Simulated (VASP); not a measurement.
# BH₃SO: constrained RPA: how the levels kept from screening move one pair's Coulomb integrals

BH₃SO, molecule in box, 6 atoms in the cell. PBE, constrained RPA for the effective Coulomb interaction; PAW potentials O_GW, B_GW, S_GW, H_GW (PBE set).

Room added around the molecule (Å): 8; Target states: HOMO and LUMO; Empty bands asked for: 333; Cutoff of the response function (eV): 80.

## Input

INCAR.step1:
```
SYSTEM = BH3SO
  ENCUT = 420
  PREC = Accurate
  ISMEAR = -1
  SIGMA = 0.02
  LASPH = .TRUE.
  EDIFF = 1E-7
  GGA = PE
  ALGO = Normal
  NELM = 150
  LWAVE = .TRUE.
  LCHARG = .FALSE.
```

INCAR.step2, as INCAR.step1 but for:
```
- NELM = 150
+ NELM = 40
+ NELMIN = 12
+ NBANDS = 342
+ LOPTICS = .TRUE.
```

INCAR.step3:
```
SYSTEM = BH3SO
  ENCUT = 420
  PREC = Accurate
  ISMEAR = -1
  SIGMA = 0.02
  LASPH = .TRUE.
  GGA = PE
  ALGO = CRPA
  NBANDS = 344
  ENCUTGW = 80
  PRECFOCK = Fast
  LOCALIZED_BASIS = BLOCH
  LWAVE = .FALSE.
  LCHARG = .FALSE.
  NTARGET_STATES = 9 10
```

INCAR.step4, as INCAR.step3 but for:
```
+ NCRPA_BANDS = 9 10
```

INCAR.step5 to INCAR.step6 change the same tag again: NCRPA_BANDS = 8 9 10 11, 7 8 9 10 11 12.

KPOINTS:
```
k-points
0
Gamma
  1 1 1
```

POSCAR:
```
BH3SO
1.0
   11.3200000000      0.0000000000      0.0000000000
    0.0000000000      9.3700000000      0.0000000000
    0.0000000000      0.0000000000     10.4600000000
O B S H
1 1 1 3
Direct
    0.4104505300      0.4798665900      0.3825573600
    0.5128356900      0.5076254000      0.4440965600
    0.5377738500      0.4476253900      0.6066395800
    0.3531448800      0.4268569900      0.4309703600
    0.5870141300      0.5731430100      0.3882839400
    0.6468551200      0.5019583700      0.6174426400
```

Commands (each step's output is kept before the next begins):
```
cat potpaw_PBE.64/O_GW/POTCAR potpaw_PBE.64/B_GW/POTCAR potpaw_PBE.64/S_GW/POTCAR potpaw_PBE.64/H_GW/POTCAR > POTCAR
cp INCAR.step1 INCAR
mpirun -np 4 vasp_std > vasp.out
cp INCAR.step2 INCAR
mpirun -np 4 vasp_std > vasp.out
cp INCAR.step3 INCAR
mpirun -np 4 vasp_std > vasp.out
rm WFULL*.tmp
cp INCAR.step4 INCAR
mpirun -np 4 vasp_std > vasp.out
rm WFULL*.tmp
cp INCAR.step5 INCAR
mpirun -np 4 vasp_std > vasp.out
rm WFULL*.tmp
cp INCAR.step6 INCAR
mpirun -np 4 vasp_std > vasp.out
```

## Result

- Smallest screened Coulomb mean in the table (eV): 6.04
- Largest (eV): 6.14

The same integrals with different levels kept from screening:

| Transitions left out of the screening | Number of target states | Screened Coulomb mean (eV) | Screened exchange between states (eV) | Bare exchange between states (eV) |
|---|---|---|---|---|
| nothing | 2 | 6.04 | 0.10 | 0.14 |
| HOMO and LUMO (bands 9 to 10) | 2 | 6.04 | 0.10 | 0.14 |
| HOMO-1 to LUMO+1 (bands 8 to 11) | 2 | 6.12 | 0.10 | 0.14 |
| HOMO-2 to LUMO+2 (bands 7 to 12) | 2 | 6.14 | 0.10 | 0.14 |

Target levels:

| Band | Energy (eV) | Occupation |
|---|---|---|
| 9 | -6.35 | 1.00 |
| 10 | -0.90 | 0.00 |

Limits: another level lies only 0.10 eV from the targets, so small changes of the settings can swap it in.

VASP 6.6.1 took 167 s on 4 cores (AMD EPYC 7R13 (Zen 3)), a shared host.
